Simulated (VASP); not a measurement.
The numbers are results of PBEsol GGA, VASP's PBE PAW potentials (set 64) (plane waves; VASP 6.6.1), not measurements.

VASP input:

INCAR:
```
SYSTEM  =  NbN
PREC  =  Accurate; ENCUT  =  600; LREAL  =  F
LASPH  =  T
EDIFF  =  1E-7; NELM  =  100; ALGO  =  Normal
LMAXMIX  =  4
ISMEAR  =  1; SIGMA  =  0.1
GGA  =  PS
ISIF  =  2
LWAVE  =  F; LCHARG  =  F
```

POSCAR:
```
NbN
1.0
  0.0000000000   2.1886747133   2.1886747133
  2.1886747133   0.0000000000   2.1886747133
  2.1886747133   2.1886747133   0.0000000000
Nb N
1 1
Cartesian
  0.0000000000   2.1886747133   2.1886747133
  2.1886747133   2.1886747133   2.1886747133
```

File KPOINTS:
```
Automatic mesh
0
Gamma
14 14 14
0 0 0
```

POTCAR, in this order: Nb_sv N (PBE.64 set). Program: vasp_std.

What VASP printed:

### OSZICAR
```
       N       E                     dE             d eps       ncg     rms          rms(c)
DAV:   1     0.189760665375E+03    0.18976E+03   -0.11321E+04  2704   0.164E+03
DAV:   2    -0.126260434154E+02   -0.20239E+03   -0.19511E+03  3039   0.537E+02
DAV:   3    -0.244188975335E+02   -0.11793E+02   -0.11333E+02  3858   0.111E+02
DAV:   4    -0.251328455586E+02   -0.71395E+00   -0.71194E+00  4037   0.271E+01
DAV:   5    -0.251575751560E+02   -0.24730E-01   -0.24712E-01  4073   0.399E+00    0.128E+01
DAV:   6    -0.220598809824E+02    0.30977E+01   -0.14374E+01  4450   0.384E+01    0.460E+00
DAV:   7    -0.219237149645E+02    0.13617E+00   -0.72150E-01  3776   0.985E+00    0.281E+00
DAV:   8    -0.219047091874E+02    0.19006E-01   -0.18722E-01  3661   0.455E+00    0.704E-01
DAV:   9    -0.219018319381E+02    0.28772E-02   -0.37705E-02  3885   0.201E+00    0.468E-01
DAV:  10    -0.219015589769E+02    0.27296E-03   -0.26313E-03  3596   0.672E-01    0.123E-01
DAV:  11    -0.219014887963E+02    0.70181E-04   -0.51473E-04  3571   0.232E-01    0.313E-02
DAV:  12    -0.219014899146E+02   -0.11183E-05   -0.26776E-05  4132   0.680E-02    0.997E-03
DAV:  13    -0.219014902602E+02   -0.34558E-06   -0.17846E-06  4153   0.172E-02    0.568E-03
DAV:  14    -0.219014905074E+02   -0.24727E-06   -0.16174E-07  2025   0.658E-03    0.760E-04
DAV:  15    -0.219014905089E+02   -0.14973E-08   -0.29594E-08  1777   0.267E-03
   1 F= -.21901491E+02 E0= -.21901253E+02  d E =-.711033E-03
```

**OUTCAR**
```
------------------------ aborting loop because EDIFF is reached ----------------------------------------
  FORCE on cell =-STRESS in cart. coord.  units (eV):
  Direction    XX          YY          ZZ          XY          YZ          ZX
  --------------------------------------------------------------------------------------
  Total        0.0032283      0.0032283      0.0032283      0.0000000     -0.0000000     -0.0000000
  in kB        0.2466700      0.2466700      0.2466700      0.0000000     -0.0000000     -0.0000000
  external PRESSURE =       0.2466700 kB  Pullay stress =       0.0000000 kB
  volume of cell :       20.97
      direct lattice vectors                 reciprocal lattice vectors
     0.000000000  2.188674713  2.188674713    -0.228448749  0.228448749  0.228448749
     2.188674713  0.000000000  2.188674713     0.228448749 -0.228448749  0.228448749
     2.188674713  2.188674713  0.000000000     0.228448749  0.228448749 -0.228448749
  FREE ENERGIE OF THE ION-ELECTRON SYSTEM (eV)
  ---------------------------------------------------
  free  energy   TOTEN  =       -21.9014905089 eV

  energy  without entropy=      -21.9007794763  energy(sigma->0) =      -21.90125350
```
(Selected blocks of OUTCAR.)

**OUTCAR**
```
 val. band max:       14.0013959394   @ k =  -0.2857   0.3571   0.1429

 cond. band min:      14.0538280714   @ k =   0.2143   0.1429   0.0000


 Fermi energy:        14.0018440247

 k-point     1 :       0.0000    0.0000    0.0000
  band No.  band energies     occupation
      1     -42.2402      2.00000
      2     -17.9074      2.00000
      3     -17.9074      2.00000
      4     -17.9074      2.00000
      5      -3.6033      2.00000
      6      10.6847      2.00000
      7      10.6847      2.00000
      8      10.6847      2.00000
      9      11.9851      2.00000
     10      11.9851      2.00000
     11      11.9851      2.00000
     12      13.8743      2.07017
     13      13.8743      2.07017

 k-point     2 :       0.0714    0.0000    0.0000
  band No.  band energies     occupation
      1     -42.2332      2.00000
      2     -17.9678      2.00000
      3     -17.9123      2.00000
      4     -17.9123      2.00000
      5      -3.4869      2.00000
      6      10.0742      2.00000
      7      10.2109      2.00000
      8      10.2109      2.00000
      9      12.1783      2.00000
     10      12.1783      2.00000
     11      12.3135      2.00000
     12      14.4082     -0.00000
     13      14.4082     -0.00000

 k-point     3 :       0.1429    0.0000    0.0000
  band No.  band energies     occupation
      1     -42.2133      2.00000
      2     -18.1336      2.00000
      3     -17.9259      2.00000
      4     -17.9259      2.00000
      5      -3.1578      2.00000
      6       8.9457      2.00000
      7       9.3493      2.00000
      8       9.3493      2.00000
      9      12.5957      2.00000
     10      12.5957      2.00000
     11      12.7665      2.00000
     12      15.5914     -0.00000
     13      15.5914     -0.00000

 k-point     4 :       0.2143    0.0000    0.0000
  band No.  band energies     occupation
      1     -42.1844      2.00000
      2     -18.3653      2.00000
      3     -17.9454      2.00000
...
```

The compound is NbN in the rock salt structure, the cubic δ form, which competes with hexagonal ones. It was relaxed first. VASP warned that the highest band is occupied, so more bands are needed.
